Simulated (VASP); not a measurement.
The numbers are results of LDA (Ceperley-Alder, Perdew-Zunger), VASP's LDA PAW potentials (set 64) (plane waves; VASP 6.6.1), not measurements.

VASP input:

File QPOINTS:
```
k-points along high-symmetry lines
13
Line-mode
Cartesian
  0.000000   0.000000   0.000000 ! GAMMA
  0.000000   0.284730   0.000000 ! X

  0.000000   0.284730   0.000000 ! X
  0.071182   0.284730   0.071182 ! U

  0.213547   0.213547   0.000000 ! K
  0.000000   0.000000   0.000000 ! GAMMA

  0.000000   0.000000   0.000000 ! GAMMA
  0.142365   0.142365   0.142365 ! L

  0.142365   0.142365   0.142365 ! L
  0.142365   0.284730   0.000000 ! W

  0.142365   0.284730   0.000000 ! W
  0.000000   0.284730   0.000000 ! X
```

### POSCAR
```
C
1
    0.0000000000     5.2681573842     5.2681573842
    5.2681573842     0.0000000000     5.2681573842
    5.2681573842     5.2681573842     0.0000000000
C
54
Direct
  0.0000000000   0.0000000000   0.0000000000
  0.0000000000   0.0000000000   0.3333333333
  0.0000000000   0.0000000000   0.6666666667
  0.0000000000   0.3333333333   0.0000000000
  0.0000000000   0.3333333333   0.3333333333
  0.0000000000   0.3333333333   0.6666666667
  0.0000000000   0.6666666667   0.0000000000
  0.0000000000   0.6666666667   0.3333333333
  0.0000000000   0.6666666667   0.6666666667
  0.3333333333   0.0000000000   0.0000000000
  0.3333333333   0.0000000000   0.3333333333
  0.3333333333   0.0000000000   0.6666666667
  0.3333333333   0.3333333333   0.0000000000
  0.3333333333   0.3333333333   0.3333333333
  0.3333333333   0.3333333333   0.6666666667
  0.3333333333   0.6666666667   0.0000000000
  0.3333333333   0.6666666667   0.3333333333
  0.3333333333   0.6666666667   0.6666666667
  0.6666666667   0.0000000000   0.0000000000
  0.6666666667   0.0000000000   0.3333333333
  0.6666666667   0.0000000000   0.6666666667
  0.6666666667   0.3333333333   0.0000000000
  0.6666666667   0.3333333333   0.3333333333
  0.6666666667   0.3333333333   0.6666666667
  0.6666666667   0.6666666667   0.0000000000
  0.6666666667   0.6666666667   0.3333333333
  0.6666666667   0.6666666667   0.6666666667
  0.0833333333   0.0833333333   0.0833333333
  0.0833333333   0.0833333333   0.4166666667
  0.0833333333   0.0833333333   0.7500000000
  0.0833333333   0.4166666667   0.0833333333
  0.0833333333   0.4166666667   0.4166666667
  0.0833333333   0.4166666667   0.7500000000
  0.0833333333   0.7500000000   0.0833333333
  0.0833333333   0.7500000000   0.4166666667
  0.0833333333   0.7500000000   0.7500000000
  0.4166666667   0.0833333333   0.0833333333
  0.4166666667   0.0833333333   0.4166666667
  0.4166666667   0.0833333333   0.7500000000
  0.4166666667   0.4166666667   0.0833333333
  0.4166666667   0.4166666667   0.4166666667
  0.4166666667   0.4166666667   0.7500000000
  0.4166666667   0.7500000000   0.0833333333
  0.4166666667   0.7500000000   0.4166666667
  0.4166666667   0.7500000000   0.7500000000
  0.7500000000   0.0833333333   0.0833333333
  0.7500000000   0.0833333333   0.4166666667
  0.7500000000   0.0833333333   0.7500000000
  0.7500000000   0.4166666667   0.0833333333
  0.7500000000   0.4166666667   0.4166666667
  0.7500000000   0.4166666667   0.7500000000
  0.7500000000   0.7500000000   0.0833333333
  0.7500000000   0.7500000000   0.4166666667
  0.7500000000   0.7500000000   0.7500000000
```

### INCAR
```
# general
SYSTEM           = C
PREC             = Accurate
ENCUT            = 520
LREAL            = .FALSE.
LASPH            = .TRUE.

# electronic loop
EDIFF            = 1E-7
NELM             = 100
ALGO             = Normal

# smearing
ISMEAR           = 0
SIGMA            = 0.05

# ions
IBRION           = 6
NSW              = 1
ISIF             = 2
POTIM            = 0.015
NFREE            = 2

# output
LWAVE            = .FALSE.
LCHARG           = .FALSE.

# other
LPHON_DISPERSION = .TRUE.
```

### KPOINTS
```
Automatic mesh
0
Gamma
4 4 4
0 0 0
```

POTCAR, in this order: C (LDA.64 set). Program: vasp_std.

The resulting files:

**OSZICAR**
```
       N       E                     dE             d eps       ncg     rms          rms(c)
DAV:   1     0.693679037116E+03    0.69368E+03   -0.11778E+05  2176   0.157E+03
DAV:   2    -0.512916900058E+03   -0.12066E+04   -0.11624E+04  2680   0.302E+02
DAV:   3    -0.569870941675E+03   -0.56954E+02   -0.56595E+02  2616   0.643E+01
DAV:   4    -0.570921458684E+03   -0.10505E+01   -0.10470E+01  2712   0.920E+00
DAV:   5    -0.570945737549E+03   -0.24279E-01   -0.24249E-01  2640   0.133E+00    0.314E+01
DAV:   6    -0.552751239969E+03    0.18194E+02   -0.13620E+01  2440   0.920E+00    0.183E+01
DAV:   7    -0.546449417241E+03    0.63018E+01   -0.16139E+01  2368   0.100E+01    0.396E+00
DAV:   8    -0.546438815156E+03    0.10602E-01   -0.37332E-01  2608   0.164E+00    0.181E-01
DAV:   9    -0.546438557445E+03    0.25771E-03   -0.75254E-03  2568   0.242E-01    0.648E-02
DAV:  10    -0.546438668696E+03   -0.11125E-03   -0.40014E-04  2576   0.521E-02    0.335E-02
DAV:  11    -0.546438633922E+03    0.34775E-04   -0.97433E-05  2496   0.250E-02    0.176E-03
DAV:  12    -0.546438634050E+03   -0.12861E-06   -0.21062E-06  2768   0.379E-03    0.145E-03
DAV:  13    -0.546438634026E+03    0.24314E-07   -0.19724E-08  1640   0.467E-04
   1 F= -.54643863E+03 E0= -.54643863E+03  d E =-.113636E-14
 Found     1 degrees of freedom:
       N       E                     dE             d eps       ncg     rms          rms(c)
DAV:   1    -0.546432967066E+03    0.56670E-02   -0.51991E-01  5224   0.213E+00    0.147E-01
DAV:   2    -0.546433373142E+03   -0.40608E-03   -0.79447E-03  5960   0.257E-01    0.913E-02
DAV:   3    -0.546433215818E+03    0.15732E-03   -0.52885E-04  5864   0.760E-02    0.319E-02
DAV:   4    -0.546433212783E+03    0.30350E-05   -0.12085E-04  5912   0.299E-02    0.161E-02
DAV:   5    -0.546433211761E+03    0.10226E-05   -0.90747E-06  5928   0.879E-03    0.509E-03
DAV:   6    -0.546433211503E+03    0.25725E-06   -0.19563E-06  5872   0.446E-03    0.203E-03
DAV:   7    -0.546433211511E+03   -0.77562E-08   -0.16781E-07  3960   0.114E-03
   2 F= -.54643321E+03 E0= -.54643321E+03  d E =-.737974E-14
       N       E                     dE             d eps       ncg     rms          rms(c)
DAV:   1    -0.546433036838E+03    0.17467E-03   -0.15777E+00  5032   0.362E+00    0.294E-01
DAV:   2    -0.546433799877E+03   -0.76304E-03   -0.24564E-02  6000   0.447E-01    0.177E-01
DAV:   3    -0.546433219369E+03    0.58051E-03   -0.23788E-03  5888   0.158E-01    0.520E-02
DAV:   4    -0.546433215178E+03    0.41912E-05   -0.49449E-04  5872   0.616E-02    0.321E-02
DAV:   5    -0.546433212411E+03    0.27673E-05   -0.44634E-05  5952   0.188E-02    0.921E-03
DAV:   6    -0.546433211522E+03    0.88831E-06   -0.65660E-06  5856   0.792E-03    0.426E-03
DAV:   7    -0.546433211525E+03   -0.27740E-08   -0.51818E-07  5752   0.192E-03
   3 F= -.54643321E+03 E0= -.54643321E+03  d E =-.162863E-13
```

OUTCAR:
```
------------------------ aborting loop because EDIFF is reached ----------------------------------------
  FORCE on cell =-STRESS in cart. coord.  units (eV):
  Direction    XX          YY          ZZ          XY          YZ          ZX
  --------------------------------------------------------------------------------------
  Total       17.8082015     17.8154715     17.8154715      0.0000000     -0.0811774      0.0000000
  in kB       97.5718242     97.6116568     97.6116568      0.0000000     -0.4447740      0.0000000
  external PRESSURE =      97.5983792 kB  Pullay stress =       0.0000000 kB
  volume of cell :      292.42
      direct lattice vectors                 reciprocal lattice vectors
     0.000000000  5.268157384  5.268157384    -0.094909845  0.094909845  0.094909845
     5.268157384  0.000000000  5.268157384     0.094909845 -0.094909845  0.094909845
     5.268157384  5.268157384  0.000000000     0.094909845  0.094909845 -0.094909845
 POSITION                                       TOTAL-FORCE (eV/Angst)
 -----------------------------------------------------------------------------------
     -0.01500      0.00000      0.00000         0.723374     -0.000000     -0.000000
      1.75605      1.75605      0.00000        -0.024873     -0.026351     -0.010526
      3.51210      3.51210      0.00000        -0.025455     -0.027074      0.010607
      1.75605      0.00000      1.75605        -0.024873     -0.010526     -0.026351
      3.51210      1.75605      1.75605        -0.000875     -0.000529     -0.000529
      5.26816      3.51210      1.75605         0.023847      0.010694     -0.010694
      3.51210      0.00000      3.51210        -0.025455      0.010607     -0.027074
      5.26816      1.75605      3.51210         0.023847     -0.010694      0.010694
      7.02421      3.51210      3.51210        -0.000851     -0.000523     -0.000523
      0.00000      1.75605      1.75605         0.023571      0.010426      0.010426
      1.75605      3.51210      1.75605        -0.000871     -0.000495      0.000495
      3.51210      5.26816      1.75605        -0.025455     -0.010607      0.027074
      1.75605      1.75605      3.51210        -0.000871      0.000495     -0.000495
      3.51210      3.51210      3.51210        -0.000875      0.000529      0.000529
      5.26816      5.26816      3.51210        -0.000991     -0.000002      0.000067
      3.51210      1.75605      5.26816        -0.025455      0.027074     -0.010607
      5.26816      3.51210      5.26816        -0.000991      0.000067     -0.000002
      7.02421      5.26816      5.26816        -0.001929      0.000000      0.000000
      0.00000      3.51210      3.51210         0.023571     -0.010426     -0.010426
      1.75605      5.26816      3.51210        -0.024873      0.010526      0.026351
      3.51210      7.02421      3.51210        -0.000898     -0.000504      0.000504
      1.75605      3.51210      5.26816        -0.024873      0.026351      0.010526
      3.51210      5.26816      5.26816        -0.001782      0.000000      0.000000
      5.26816      7.02421      5.26816        -0.000991     -0.000067      0.000002
      3.51210      3.51210      7.02421        -0.000898      0.000504     -0.000504
      5.26816      5.26816      7.02421        -0.000991      0.000002     -0.000067
      7.02421      7.02421      7.02421        -0.000851      0.000523      0.000523
      0.87803      0.87803      0.87803        -0.148338     -0.040920     -0.040920
      2.63408      2.63408      0.87803        -0.002240     -0.002725      0.000059
      4.39013      4.39013      0.87803        -0.153035     -0.045770      0.045770
      2.63408      0.87803      2.63408        -0.002240      0.000059     -0.002725
      4.39013      2.63408      2.63408        -0.009870      0.000000      0.000000
      6.14618      4.39013      2.63408         0.002570      0.000169      0.001433
      4.39013      0.87803      4.39013        -0.153035      0.045770     -0.045770
      6.14618      2.63408      4.39013         0.002570      0.001433      0.000169
      7.90224      4.39013      4.39013         0.000977      0.001501      0.001501
      0.87803      2.63408      2.63408        -0.009556      0.000000      0.000000
      2.63408      4.39013      2.63408        -0.002240     -0.000059      0.002725
      4.39013      6.14618      2.63408         0.002751      0.000050     -0.001498
      2.63408      2.63408      4.39013        -0.002240      0.002725     -0.000059
      4.39013      4.39013      4.39013         0.000697      0.000258      0.000258
      6.14618      6.14618      4.39013         0.000721      0.000280     -0.000280
      4.39013      2.63408      6.14618         0.002751     -0.001498      0.000050
      6.14618      4.39013      6.14618         0.000721     -0.000280      0.000280
      7.90224      6.14618      6.14618         0.000977     -0.001501     -0.001501
      0.87803      4.39013      4.39013        -0.148338      0.040920      0.040920
      2.63408      6.14618      4.39013         0.001042      0.001429     -0.001429
      4.39013      7.90224      4.39013         0.002751      0.001498     -0.000050
      2.63408      4.39013      6.14618         0.001042     -0.001429      0.001429
      4.39013      6.14618      6.14618         0.000697     -0.000258     -0.000258
      6.14618      7.90224      6.14618         0.002570     -0.001433     -0.000169
      4.39013      4.39013      7.90224         0.002751     -0.000050      0.001498
      6.14618      6.14618      7.90224         0.002570     -0.000169     -0.001433
      7.90224      7.90224      7.90224         0.000736      0.000000      0.000000
 -----------------------------------------------------------------------------------
    total drift:                               -0.000111     -0.000001     -0.000001
  FREE ENERGIE OF THE ION-ELECTRON SYSTEM (eV)
  ---------------------------------------------------
  free  energy   TOTEN  =      -546.4332115250 eV

  energy  without entropy=     -546.4332115250  energy(sigma->0) =     -546.43321153
```
(Selected blocks of OUTCAR.)

The cell is a supercell, built from C (diamond).
